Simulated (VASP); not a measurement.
OSZICAR of a VASP run on Pb32Te31:

OSZICAR:
```
...
RMM:   6    -0.223425987428E+03    0.65432E+01   -0.14039E+01   768   0.394E+00    0.275E+01
RMM:   7    -0.223914660611E+03   -0.48867E+00   -0.23661E+01   784   0.458E+00    0.887E+00
RMM:   8    -0.223558088779E+03    0.35657E+00   -0.16566E+00   787   0.192E+00    0.604E+00
RMM:   9    -0.223263297447E+03    0.29479E+00   -0.66014E-01   776   0.985E-01    0.419E+00
RMM:  10    -0.223219775990E+03    0.43521E-01   -0.39939E-01   786   0.633E-01    0.927E-01
RMM:  11    -0.223224428880E+03   -0.46529E-02   -0.11562E-01   866   0.332E-01    0.413E-01
RMM:  12    -0.223226268977E+03   -0.18401E-02   -0.19135E-02   935   0.134E-01    0.405E-01
RMM:  13    -0.223226397661E+03   -0.12868E-03   -0.30756E-03   867   0.584E-02    0.286E-01
RMM:  14    -0.223226520607E+03   -0.12295E-03   -0.25056E-03   775   0.590E-02    0.168E-01
RMM:  15    -0.223226523445E+03   -0.28377E-05   -0.69961E-04   833   0.279E-02    0.149E-01
RMM:  16    -0.223226476451E+03    0.46994E-04   -0.24879E-04   717   0.161E-02    0.580E-02
RMM:  17    -0.223226478899E+03   -0.24477E-05   -0.17478E-04   694   0.109E-02    0.200E-02
RMM:  18    -0.223226484124E+03   -0.52255E-05   -0.48506E-05   499   0.573E-03
   1 F= -.22322648E+03 E0= -.22318985E+03  d E =-.223226E+03  mag=     3.0000
       N       E                     dE             d eps       ncg     rms          rms(c)
DAV:   1    -0.223281530235E+03   -0.55051E-01   -0.52766E-01   896   0.101E+00    0.416E-01
RMM:   2    -0.223283673468E+03   -0.21432E-02   -0.26528E-02   762   0.236E-01    0.125E-01
RMM:   3    -0.223284234345E+03   -0.56088E-03   -0.55696E-03   841   0.906E-02    0.120E-01
RMM:   4    -0.223284308247E+03   -0.73902E-04   -0.93930E-04   830   0.350E-02    0.824E-02
RMM:   5    -0.223284311686E+03   -0.34391E-05   -0.17757E-04   776   0.174E-02    0.323E-02
RMM:   6    -0.223284317229E+03   -0.55428E-05   -0.51267E-05   545   0.952E-03
   2 F= -.22328432E+03 E0= -.22324801E+03  d E =-.578331E-01  mag=     3.0000
       N       E                     dE             d eps       ncg     rms          rms(c)
DAV:   1    -0.223408346595E+03   -0.12403E+00   -0.47013E+00   816   0.305E+00    0.133E+00
RMM:   2    -0.223427287433E+03   -0.18941E-01   -0.23413E-01   763   0.709E-01    0.382E-01
RMM:   3    -0.223432014211E+03   -0.47268E-02   -0.47423E-02   839   0.269E-01    0.374E-01
RMM:   4    -0.223432571045E+03   -0.55683E-03   -0.72711E-03   842   0.103E-01    0.261E-01
RMM:   5    -0.223432579149E+03   -0.81048E-05   -0.14666E-03   826   0.521E-02    0.946E-02
RMM:   6    -0.223432623197E+03   -0.44048E-04   -0.45304E-04   834   0.282E-02    0.491E-02
RMM:   7    -0.223432626452E+03   -0.32548E-05   -0.96019E-05   656   0.129E-02
   3 F= -.22343263E+03 E0= -.22339712E+03  d E =-.206142E+00  mag=     3.0000
       N       E                     dE             d eps       ncg     rms          rms(c)
DAV:   1    -0.223490022667E+03   -0.57399E-01   -0.18679E+01   804   0.611E+00    0.309E+00
RMM:   2    -0.223566410630E+03   -0.76388E-01   -0.91636E-01   758   0.142E+00    0.903E-01
RMM:   3    -0.223583875801E+03   -0.17465E-01   -0.16931E-01   839   0.543E-01    0.834E-01
RMM:   4    -0.223585835039E+03   -0.19592E-02   -0.24722E-02   852   0.207E-01    0.584E-01
RMM:   5    -0.223585932184E+03   -0.97145E-04   -0.60466E-03   804   0.113E-01    0.106E-01
RMM:   6    -0.223586076170E+03   -0.14399E-03   -0.17759E-03   877   0.572E-02    0.863E-02
RMM:   7    -0.223586101026E+03   -0.24856E-04   -0.46330E-04   867   0.251E-02    0.614E-02
RMM:   8    -0.223586117406E+03   -0.16380E-04   -0.15066E-04   679   0.139E-02    0.336E-02
RMM:   9    -0.223586130709E+03   -0.13303E-04   -0.62496E-05   512   0.838E-03    0.148E-02
RMM:  10    -0.223586134074E+03   -0.33644E-05   -0.27613E-05   430   0.416E-03
   4 F= -.22358613E+03 E0= -.22355107E+03  d E =-.359650E+00  mag=     3.0000
       N       E                     dE             d eps       ncg     rms          rms(c)
DAV:   1    -0.223585800949E+03    0.32976E-03   -0.94147E-01   856   0.138E+00    0.714E-01
RMM:   2    -0.223589966892E+03   -0.41659E-02   -0.48019E-02   760   0.323E-01    0.251E-01
RMM:   3    -0.223591042269E+03   -0.10754E-02   -0.99093E-03   853   0.124E-01    0.218E-01
RMM:   4    -0.223591140656E+03   -0.98386E-04   -0.12506E-03   843   0.470E-02    0.151E-01
RMM:   5    -0.223591150465E+03   -0.98091E-05   -0.37277E-04   782   0.276E-02    0.301E-02
RMM:   6    -0.223591164868E+03   -0.14403E-04   -0.10931E-04   692   0.142E-02    0.227E-02
RMM:   7    -0.223591165241E+03   -0.37289E-06   -0.20796E-05   458   0.625E-03
   5 F= -.22359117E+03 E0= -.22355597E+03  d E =-.364681E+00  mag=     3.0000
       N       E                     dE             d eps       ncg     rms          rms(c)
DAV:   1    -0.223590069123E+03    0.10957E-02   -0.58318E-01   840   0.108E+00    0.569E-01
RMM:   2    -0.223592687137E+03   -0.26180E-02   -0.29894E-02   759   0.255E-01    0.204E-01
RMM:   3    -0.223593363630E+03   -0.67649E-03   -0.60708E-03   852   0.983E-02    0.175E-01
RMM:   4    -0.223593429300E+03   -0.65670E-04   -0.77705E-04   835   0.372E-02    0.123E-01
RMM:   5    -0.223593439455E+03   -0.10155E-04   -0.22608E-04   763   0.220E-02    0.285E-02
RMM:   6    -0.223593452444E+03   -0.12989E-04   -0.74169E-05   612   0.117E-02    0.189E-02
RMM:   7    -0.223593453004E+03   -0.55942E-06   -0.14498E-05   443   0.513E-03
   6 F= -.22359345E+03 E0= -.22355812E+03  d E =-.366969E+00  mag=     3.0000
       N       E                     dE             d eps       ncg     rms          rms(c)
DAV:   1    -0.223608011895E+03   -0.14559E-01   -0.32011E+00   756   0.273E+00    0.106E+00
RMM:   2    -0.223624009758E+03   -0.15998E-01   -0.21381E-01   768   0.690E-01    0.371E-01
RMM:   3    -0.223627542447E+03   -0.35327E-02   -0.42171E-02   840   0.274E-01    0.367E-01
RMM:   4    -0.223627740105E+03   -0.19766E-03   -0.40728E-03   816   0.105E-01    0.287E-01
RMM:   5    -0.223627653860E+03    0.86245E-04   -0.14749E-03   785   0.589E-02    0.120E-01
RMM:   6    -0.223627708643E+03   -0.54783E-04   -0.54159E-04   833   0.338E-02    0.559E-02
RMM:   7    -0.223627682366E+03    0.26276E-04   -0.11906E-04   695   0.154E-02    0.363E-02
RMM:   8    -0.223627679763E+03    0.26030E-05   -0.15165E-04   645   0.109E-02    0.144E-02
RMM:   9    -0.223627682025E+03   -0.22619E-05   -0.13796E-05   450   0.532E-03
   7 F= -.22362768E+03 E0= -.22359255E+03  d E =-.342290E-01  mag=     3.0000
       N       E                     dE             d eps       ncg     rms          rms(c)
DAV:   1    -0.223628306720E+03   -0.62696E-03   -0.59863E-02   872   0.373E-01    0.145E-01
RMM:   2    -0.223628613679E+03   -0.30696E-03   -0.40277E-03   770   0.945E-02    0.527E-02
RMM:   3    -0.223628683567E+03   -0.69888E-04   -0.80064E-04   834   0.376E-02    0.511E-02
RMM:   4    -0.223628688373E+03   -0.48054E-05   -0.78737E-05   638   0.146E-02
   8 F= -.22362869E+03 E0= -.22359357E+03  d E =-.352354E-01  mag=     3.0000
       N       E                     dE             d eps       ncg     rms          rms(c)
DAV:   1    -0.223627910162E+03    0.77341E-03   -0.23693E-01   792   0.744E-01    0.289E-01
RMM:   2    -0.223629084046E+03   -0.11739E-02   -0.15909E-02   768   0.188E-01    0.110E-01
RMM:   3    -0.223629355428E+03   -0.27138E-03   -0.32198E-03   843   0.754E-02    0.106E-01
RMM:   4    -0.223629373389E+03   -0.17961E-04   -0.31660E-04   799   0.291E-02    0.815E-02
RMM:   5    -0.223629370705E+03    0.26839E-05   -0.11460E-04   728   0.164E-02    0.329E-02
RMM:   6    -0.223629375718E+03   -0.50131E-05   -0.35102E-05   521   0.928E-03
   9 F= -.22362938E+03 E0= -.22359429E+03  d E =-.359227E-01  mag=     3.0000
       N       E                     dE             d eps       ncg     rms          rms(c)
DAV:   1    -0.223635222172E+03   -0.58515E-02   -0.11279E+00   756   0.165E+00    0.657E-01
RMM:   2    -0.223640680177E+03   -0.54580E-02   -0.78349E-02   765   0.421E-01    0.227E-01
RMM:   3    -0.223641996579E+03   -0.13164E-02   -0.16172E-02   836   0.170E-01    0.205E-01
RMM:   4    -0.223642056921E+03   -0.60342E-04   -0.16925E-03   809   0.668E-02    0.163E-01
RMM:   5    -0.223641990809E+03    0.66112E-04   -0.61813E-04   778   0.382E-02    0.700E-02
RMM:   6    -0.223642013476E+03   -0.22667E-04   -0.25995E-04   807   0.226E-02    0.321E-02
RMM:   7    -0.223642002177E+03    0.11300E-04   -0.49285E-05   559   0.102E-02    0.196E-02
RMM:   8    -0.223642001692E+03    0.48511E-06   -0.68463E-05   584   0.717E-03
  10 F= -.22364200E+03 E0= -.22360740E+03  d E =-.126260E-01  mag=     3.0000
       N       E                     dE             d eps       ncg     rms          rms(c)
DAV:   1    -0.223641184209E+03    0.81797E-03   -0.28365E-01   782   0.828E-01    0.330E-01
RMM:   2    -0.223642541528E+03   -0.13573E-02   -0.19585E-02   765   0.211E-01    0.114E-01
RMM:   3    -0.223642877766E+03   -0.33624E-03   -0.41411E-03   837   0.850E-02    0.103E-01
RMM:   4    -0.223642893459E+03   -0.15694E-04   -0.43285E-04   804   0.335E-02    0.814E-02
RMM:   5    -0.223642877986E+03    0.15473E-04   -0.15570E-04   746   0.191E-02    0.351E-02
RMM:   6    -0.223642883354E+03   -0.53677E-05   -0.60180E-05   605   0.112E-02
  11 F= -.22364288E+03 E0= -.22360851E+03  d E =-.135076E-01  mag=     3.0000
       N       E                     dE             d eps       ncg     rms          rms(c)
DAV:   1    -0.223643009059E+03   -0.13107E-03   -0.24600E-02   840   0.243E-01    0.958E-02
RMM:   2    -0.223643127308E+03   -0.11825E-03   -0.15859E-03   765   0.608E-02    0.343E-02
RMM:   3    -0.223643151055E+03   -0.23747E-04   -0.29744E-04   816   0.240E-02    0.289E-02
RMM:   4    -0.223643151929E+03   -0.87422E-06   -0.30191E-05   501   0.930E-03
  12 F= -.22364315E+03 E0= -.22360871E+03  d E =-.137762E-01  mag=     3.0000
```

Q: Which electronic solver shows in the log?

A: Blocked Davidson (DAV) opens each ionic step, and RMM-DIIS (RMM) then takes over. This is the pattern of ALGO = Fast, which the INCAR had.

Q: How was spin treated?

A: Collinear spin (ISPIN = 2): the summary line carries one mag value, 3.00 μB in the cell.

Q: Can the final energy be trusted as converged?

A: The run converged. It stopped with EDIFF = 1E-5, NELM = 100, NSW = 60 and EDIFFG = -0.03 after 12 ionic steps (PBE GGA, plane waves, VASP's PBE PAW potentials (set 64)). The cell is charged, with a uniform compensating background. The supercell is sampled at Γ alone, which is coarse: total energies, pressure and levels can be off, energies of defects by several tenths of an eV.

The cell is a supercell with a defect, built from PbTe (rock salt): vac_Te, charge +1. The total moment is imposed (NUPDOWN), so this need not be the lowest spin state.
